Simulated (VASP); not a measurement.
Output of a VASP run:

### OSZICAR
```
...
DAV:   2    -0.571850976652E+02   -0.31522E-04   -0.15784E-03  1540   0.199E-01    0.523E-02
DAV:   3    -0.571850768225E+02    0.20843E-04   -0.66695E-05  1980   0.417E-02    0.299E-02
DAV:   4    -0.571850701132E+02    0.67094E-05   -0.21809E-05  1912   0.216E-02    0.128E-02
DAV:   5    -0.571850700503E+02    0.62828E-07   -0.23506E-06  1240   0.724E-03
  29 F= -.57185070E+02 E0= -.57185070E+02  d E =-.110357E-03
       N       E                     dE             d eps       ncg     rms          rms(c)
DAV:   1    -0.571850972476E+02   -0.27134E-04   -0.36447E-02  1296   0.100E+00    0.125E-01
DAV:   2    -0.571851341910E+02   -0.36943E-04   -0.19668E-03  1548   0.222E-01    0.591E-02
DAV:   3    -0.571851077122E+02    0.26479E-04   -0.83098E-05  1980   0.465E-02    0.342E-02
DAV:   4    -0.571850992539E+02    0.84583E-05   -0.27223E-05  1920   0.241E-02    0.146E-02
DAV:   5    -0.571850991780E+02    0.75875E-07   -0.33351E-06  1432   0.825E-03
  30 F= -.57185099E+02 E0= -.57185099E+02  d E =-.139484E-03
       N       E                     dE             d eps       ncg     rms          rms(c)
DAV:   1    -0.571852524700E+02   -0.15322E-03   -0.46319E-02  1300   0.120E+00    0.118E-01
DAV:   2    -0.571852780141E+02   -0.25544E-04   -0.22057E-03  1544   0.247E-01    0.607E-02
DAV:   3    -0.571852437076E+02    0.34307E-04   -0.98423E-05  2004   0.495E-02    0.370E-02
DAV:   4    -0.571852293454E+02    0.14362E-04   -0.31689E-05  1772   0.277E-02    0.131E-02
DAV:   5    -0.571852287256E+02    0.61980E-06   -0.36935E-06  1500   0.926E-03
  31 F= -.57185229E+02 E0= -.57185229E+02  d E =-.129548E-03
       N       E                     dE             d eps       ncg     rms          rms(c)
DAV:   1    -0.571852678472E+02   -0.38502E-04   -0.27239E-02  1304   0.917E-01    0.898E-02
DAV:   2    -0.571852827142E+02   -0.14867E-04   -0.12929E-03  1536   0.189E-01    0.458E-02
DAV:   3    -0.571852629680E+02    0.19746E-04   -0.58716E-05  2020   0.379E-02    0.282E-02
DAV:   4    -0.571852547741E+02    0.81939E-05   -0.18618E-05  1784   0.210E-02    0.102E-02
DAV:   5    -0.571852543850E+02    0.38908E-06   -0.20075E-06  1120   0.735E-03
  32 F= -.57185254E+02 E0= -.57185254E+02  d E =-.155207E-03
       N       E                     dE             d eps       ncg     rms          rms(c)
DAV:   1    -0.571852916277E+02   -0.36854E-04   -0.86159E-03  1308   0.540E-01    0.116E-01
DAV:   2    -0.571852629976E+02    0.28630E-04   -0.50329E-04  1604   0.116E-01    0.383E-02
DAV:   3    -0.571852417956E+02    0.21202E-04   -0.39537E-05  1744   0.360E-02    0.159E-02
DAV:   4    -0.571852388824E+02    0.29132E-05   -0.10811E-05  1856   0.147E-02    0.942E-03
DAV:   5    -0.571852388499E+02    0.32532E-07   -0.80128E-07   908   0.419E-03
  33 F= -.57185239E+02 E0= -.57185239E+02  d E =0.155351E-04
       N       E                     dE             d eps       ncg     rms          rms(c)
DAV:   1    -0.571852827053E+02   -0.43823E-04   -0.30903E-03  1304   0.324E-01    0.691E-02
DAV:   2    -0.571852727563E+02    0.99490E-05   -0.18198E-04  1604   0.695E-02    0.230E-02
DAV:   3    -0.571852651424E+02    0.76140E-05   -0.14104E-05  1720   0.216E-02    0.953E-03
DAV:   4    -0.571852640742E+02    0.10682E-05   -0.37087E-06  1468   0.885E-03    0.552E-03
DAV:   5    -0.571852640695E+02    0.46430E-08   -0.40694E-07   756   0.294E-03
  34 F= -.57185264E+02 E0= -.57185264E+02  d E =-.968451E-05
```

### OUTCAR
```
------------------------ aborting loop because EDIFF is reached ----------------------------------------
  FORCE on cell =-STRESS in cart. coord.  units (eV):
  Direction    XX          YY          ZZ          XY          YZ          ZX
  --------------------------------------------------------------------------------------
  Total        0.0222798     -0.0019272      0.0046667      0.0000000      0.0000000     -0.0030061
  in kB        0.2283135     -0.0197492      0.0478223      0.0000000      0.0000000     -0.0308049
  external PRESSURE =       0.0854622 kB  Pullay stress =       0.0000000 kB
  volume of cell :      156.35
      direct lattice vectors                 reciprocal lattice vectors
     5.021023217  0.000000000  0.015573043     0.199082696  0.000000000  0.025759864
     0.000000000  3.579699018  0.000000000     0.000000000  0.279353095  0.000000000
    -1.125092590  0.000000000  8.695172703    -0.000356557  0.000000000  0.114960205
 POSITION                                       TOTAL-FORCE (eV/Angst)
 -----------------------------------------------------------------------------------
      0.68861      2.68477      5.71956        -0.000369      0.000000     -0.000175
      3.20732      0.89492      2.99118         0.000369     -0.000000      0.000175
      4.22721      2.68477      1.43330         0.001580     -0.000000     -0.002879
     -0.33128      0.89492      7.27745        -0.001580     -0.000000      0.002879
      0.69250      0.89492      3.86041         0.000350     -0.000000      0.001233
      3.20343      2.68477      4.85034        -0.000350     -0.000000     -0.001233
      1.73422      0.89492      7.24675        -0.001706     -0.000000      0.005362
      2.16171      2.68477      1.46399         0.001706     -0.000000     -0.005362
 -----------------------------------------------------------------------------------
    total drift:                               -0.000000      0.000000      0.000000
  FREE ENERGIE OF THE ION-ELECTRON SYSTEM (eV)
  ---------------------------------------------------
  free  energy   TOTEN  =       -57.1852640695 eV

  energy  without entropy=      -57.1852640695  energy(sigma->0) =      -57.18526407

 reached required accuracy - stopping structural energy minimisation
```
(Selected blocks of OUTCAR.)

### POSCAR
```
ZrS3
1
    5.2634070000     0.0000000000     0.0000000000
    0.0000000000     3.7115070000     0.0000000000
   -1.2077010000     0.0000000000     9.2703990000
Zr S
2 6
Direct
  0.2847600000   0.7500000000   0.6517900000
  0.7152400000   0.2500000000   0.3482100000
  0.8742600000   0.7500000000   0.1759100000
  0.1257400000   0.2500000000   0.8240900000
  0.2378600000   0.2500000000   0.4472100000
  0.7621400000   0.7500000000   0.5527900000
  0.5233800000   0.2500000000   0.8238100000
  0.4766200000   0.7500000000   0.1761900000
```

**Question.** Write an INCAR and KPOINTS that could have produced this output.

**Answer.** Several could match; the one computed here: the input of the run itself, LDA (Ceperley-Alder, Perdew-Zunger), plane waves, VASP's LDA PAW potentials (set 64).

INCAR:
```
SYSTEM = ZrS3
PREC = Accurate
ENCUT = 300
EDIFF = 1E-6
NELM = 100
ALGO = Normal
LREAL = .FALSE.
LASPH = .TRUE.
ISMEAR = 0
SIGMA = 0.01
LMAXMIX = 4
LWAVE = .FALSE.
LCHARG = .FALSE.
ISIF = 3
IBRION = 2
NSW = 50
EDIFFG = -0.01
```

### KPOINTS
```
Automatic mesh
0
Gamma
4 5 2
0 0 0
```

POTCAR, in this order: Zr_sv S (LDA.64 set). Program: vasp_std.

At this cut-off the stress carries a Pulay error, which pulls relaxed volumes low. Energy and stress use the plane-wave basis of the starting cell.

The structure comes from a computed database's ZrS3 entry; how it stands against other phases isn't given here. This run relaxes it. Symmetry was kept, so distortions that lower it aren't found. The run is one of a series of settings (EDIFFG = -0.01, IBRION = 2, ISIF = 3, NSW = 50 against the base run), some of them coarse on purpose.
